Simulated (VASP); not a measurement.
Output of a VASP run:

**OUTCAR**
```
 ion  position               nearest neighbor table
   1  0.000  0.000  0.000-   2 2.57   2 2.57   2 2.57   2 2.57
   2  0.250  0.250  0.250-   1 2.57   1 2.57   1 2.57   1 2.57
  LATTYP: Found a face centered cubic cell.
 ALAT       =     5.9384702548
 Subroutine PRICEL returns:
 Original cell was already a primitive cell.
 Subroutine GETGRP returns: Found 24 space group operations
The static configuration has the point symmetry T_d .
The dynamic configuration has the point symmetry T_d .
 Subroutine INISYM returns: Found 24 space group operations
 Subroutine IBZKPT returns following result:
 Found     20 irreducible k-points:

 Following reciprocal coordinates:
            Coordinates               Weight
  0.000000  0.000000  0.000000      1.000000
  0.142857  0.000000  0.000000      8.000000
  0.285714  0.000000  0.000000      8.000000
  0.428571  0.000000  0.000000      8.000000
  0.142857  0.142857  0.000000      6.000000
  0.285714  0.142857  0.000000     24.000000
  0.428571  0.142857  0.000000     24.000000
 -0.428571  0.142857  0.000000     24.000000
 -0.285714  0.142857  0.000000     24.000000
 -0.142857  0.142857  0.000000     12.000000
  0.285714  0.285714  0.000000      6.000000
  0.428571  0.285714  0.000000     24.000000
 -0.428571  0.285714  0.000000     24.000000
 -0.285714  0.285714  0.000000     12.000000
  0.428571  0.428571  0.000000      6.000000
 -0.428571  0.428571  0.000000     12.000000
  0.428571  0.285714  0.142857     24.000000
 -0.428571  0.285714  0.142857     48.000000
 -0.428571  0.428571  0.142857     24.000000
 -0.285714  0.428571  0.142857     24.000000
   k-points           NKPTS =     20   k-points in BZ     NKDIM =     20   number of bands    NBANDS=      8
   number of dos      NEDOS =    301   number of ions     NIONS =      2
   total plane-waves  NPLWV =  21952
   dimension x,y,z NGX =    28 NGY =   28 NGZ =   28
   dimension x,y,z NGXF=    56 NGYF=   56 NGZF=   56
   ions per type =               1   1
   PREC   = accura    normal or accurate (medium, high low for compatibility)
   ISTART =      0    job   : 0-new  1-cont  2-samecut
   ICHARG =      2    charge: 1-file 2-atom 10-const
   ISPIN  =      1    spin polarized calculation?
   LNONCOLLINEAR =      F non collinear calculations
   LSORBIT =      F    spin-orbit coupling
   INIWAV =      1    electr: 0-lowe 1-rand  2-diag
   ENCUT  =  400.0 eV  29.40 Ry    5.42 a.u.   6.85  6.85  6.85*2*pi/ulx,y,z
   NELM   =    100;   NELMIN=  2; NELMDL= -5     # of ELM steps
   EDIFF  = 0.1E-05   stopping-criterion for ELM
   LREAL  =      F    real-space projection
   NLSPLINE    = F    spline interpolate recip. space projectors
   LMAXMIX     =    4 max onsite mixed and CHGCAR
   VOSKOWN=      0    Vosko Wilk Nusair interpolation
   EDIFFG = -.1E-01   stopping-criterion for IOM
   NSW    =     60    number of steps for IOM
   NBLOCK =      1;   KBLOCK =     60    inner block; outer block
   IBRION =      2    ionic relax: 0-MD 1-quasi-New 2-CG
   NFREE  =      1    steps in history (QN), initial steepest desc. (CG)
   ISIF   =      3    stress and relaxation
   ISYM   =      2    0-nonsym 1-usesym 2-fastsym
   TEIN   =    0.0    initial temperature
   TEBEG  =    0.0;   TEEND  =   0.0 temperature during run
   SMASS  =  -3.00    Nose mass-parameter (am)
   PSTRESS=    0.0 pullay stress
   NELECT =       8.0000    total number of electrons
   EFERMI =   0.00;   METHOD = LEGACY
   ISMEAR =     0;   SIGMA  =   0.05  broadening in eV -4-tet -1-fermi 0-gaus
   IALGO  =     38    algorithm
   LDIAG  =      T    sub-space diagonalisation (order eigenvalues)
   IMIX   =      4    mixing-type and parameters
     AMIX     =   0.40;   BMIX     =  1.00
     AMIX_MAG =   1.60;   BMIX_MAG =  1.00
     AMIN     =   0.10
   METAGGA = R2SCAN    functional components
   VOSKOWN =     0    Vosko Wilk Nusair interpolation
   LHFCALC =     F    Hartree Fock is set to
   LHFONE  =     F    Hartree Fock one center treatment
...
```

OSZICAR:
```
       N       E                     dE             d eps       ncg     rms          rms(c)
DAV:   1     0.750865488468E+01    0.75087E+01   -0.28525E+03   320   0.619E+02
DAV:   2    -0.217922981091E+02   -0.29301E+02   -0.27892E+02   440   0.939E+01
DAV:   3    -0.228666442940E+02   -0.10743E+01   -0.10743E+01   336   0.255E+01
DAV:   4    -0.228720400299E+02   -0.53957E-02   -0.53957E-02   544   0.220E+00
DAV:   5    -0.228720429598E+02   -0.29299E-05   -0.29299E-05   352   0.428E-02    0.336E+00
DAV:   6    -0.213976708031E+02    0.14744E+01   -0.12378E+00   320   0.683E+00    0.243E+00
DAV:   7    -0.213332455226E+02    0.64425E-01   -0.35535E-01   400   0.372E+00    0.916E-01
DAV:   8    -0.215011134826E+02   -0.16787E+00   -0.18244E-01   328   0.454E+00    0.538E-01
DAV:   9    -0.213742430949E+02    0.12687E+00   -0.26047E-02   336   0.210E+00    0.158E-01
DAV:  10    -0.213903737567E+02   -0.16131E-01   -0.33248E-03   360   0.592E-01    0.144E-01
DAV:  11    -0.213922230672E+02   -0.18493E-02   -0.82142E-05   424   0.927E-02    0.136E-01
DAV:  12    -0.213941327993E+02   -0.19097E-02   -0.51354E-03   328   0.815E-01    0.676E-02
DAV:  13    -0.213964815506E+02   -0.23488E-02   -0.12832E-03   336   0.450E-01    0.408E-02
DAV:  14    -0.213964751528E+02    0.63978E-05   -0.86201E-06   448   0.356E-02    0.371E-02
DAV:  15    -0.213966632498E+02   -0.18810E-03   -0.13941E-04   336   0.141E-01    0.122E-02
DAV:  16    -0.213966295839E+02    0.33666E-04   -0.14058E-04   320   0.154E-01    0.486E-03
DAV:  17    -0.213966411059E+02   -0.11522E-04   -0.53122E-06   472   0.263E-02    0.576E-03
DAV:  18    -0.213966604138E+02   -0.19308E-04   -0.10040E-05   336   0.367E-02    0.347E-03
DAV:  19    -0.213966971539E+02   -0.36740E-04   -0.58501E-06   336   0.318E-02    0.233E-03
DAV:  20    -0.213966861584E+02    0.10995E-04   -0.10464E-06   368   0.138E-02    0.126E-03
DAV:  21    -0.213966936556E+02   -0.74972E-05   -0.45441E-07   336   0.875E-03    0.503E-04
DAV:  22    -0.213966911753E+02    0.24803E-05   -0.30058E-08   184   0.191E-03    0.266E-04
DAV:  23    -0.213966927528E+02   -0.15776E-05   -0.10356E-08   184   0.116E-03    0.648E-05
DAV:  24    -0.213966915068E+02    0.12461E-05   -0.34794E-09   184   0.792E-04    0.696E-05
DAV:  25    -0.213966917331E+02   -0.22636E-06   -0.41210E-10   184   0.237E-04
   1 F= -.21396692E+02 E0= -.21396692E+02  d E =-.213967E+02
```

File OUTCAR:
```
------------------------ aborting loop because EDIFF is reached ----------------------------------------
  FORCE on cell =-STRESS in cart. coord.  units (eV):
  Direction    XX          YY          ZZ          XY          YZ          ZX
  --------------------------------------------------------------------------------------
  Total       -0.0028545     -0.0028545     -0.0028545      0.0000000      0.0000000     -0.0000000
  in kB       -0.0873516     -0.0873516     -0.0873516      0.0000000      0.0000000     -0.0000000
  external PRESSURE =      -0.0873516 kB  Pullay stress =       0.0000000 kB
  volume of cell :       52.36
      direct lattice vectors                 reciprocal lattice vectors
     0.000000000  2.969235127  2.969235127    -0.168393535  0.168393535  0.168393535
     2.969235127  0.000000000  2.969235127     0.168393535 -0.168393535  0.168393535
     2.969235127  2.969235127  0.000000000     0.168393535  0.168393535 -0.168393535
 POSITION                                       TOTAL-FORCE (eV/Angst)
 -----------------------------------------------------------------------------------
      0.00000      0.00000      0.00000        -0.000000     -0.000000     -0.000000
      1.48462      1.48462      1.48462         0.000000      0.000000      0.000000
 -----------------------------------------------------------------------------------
    total drift:                                0.000009      0.000009      0.000009
  FREE ENERGIE OF THE ION-ELECTRON SYSTEM (eV)
  ---------------------------------------------------
  free  energy   TOTEN  =       -21.3966917331 eV

  energy  without entropy=      -21.3966917331  energy(sigma->0) =      -21.39669173

 reached required accuracy - stopping structural energy minimisation
```
(Selected blocks of OUTCAR.)

**POSCAR**
```
MgSe
1
    0.0000000000     2.9692351274     2.9692351274
    2.9692351274     0.0000000000     2.9692351274
    2.9692351274     2.9692351274    -0.0000000000
Mg Se
1 1
Direct
  0.0000000000   0.0000000000   0.0000000000
  0.2500000000   0.2500000000   0.2500000000
```

Q: Reconstruct the remaining input files.

A: This is not unique; one that fits is the input of the run itself, r2SCAN meta-GGA, plane waves, VASP's PBE PAW potentials (set 64).

File KPOINTS:
```
Automatic
0
Gamma
7 7 7
```

INCAR:
```
ALGO  =  Normal
EDIFF  =  1E-6
EDIFFG  =  -0.01
ENCUT  =  400
IBRION  =  2
ISIF  =  3
ISMEAR  =  0
LASPH  =  .TRUE.
LCHARG  =  .FALSE.
LMAXMIX  =  4
LMIXTAU  =  .TRUE.
LREAL  =  .FALSE.
LWAVE  =  .FALSE.
METAGGA  =  R2SCAN
NELM  =  100
NSW  =  60
PREC  =  Accurate
SIGMA  =  0.05
SYSTEM  =  MgSe
```

POTCAR, in this order: Mg Se (PBE.64 set). Program: vasp_std.

The structure was generated: MgSe was put into the zinc blende type (F-43m), which need not be its known phase. It was relaxed first. The start is the result of an earlier pass.
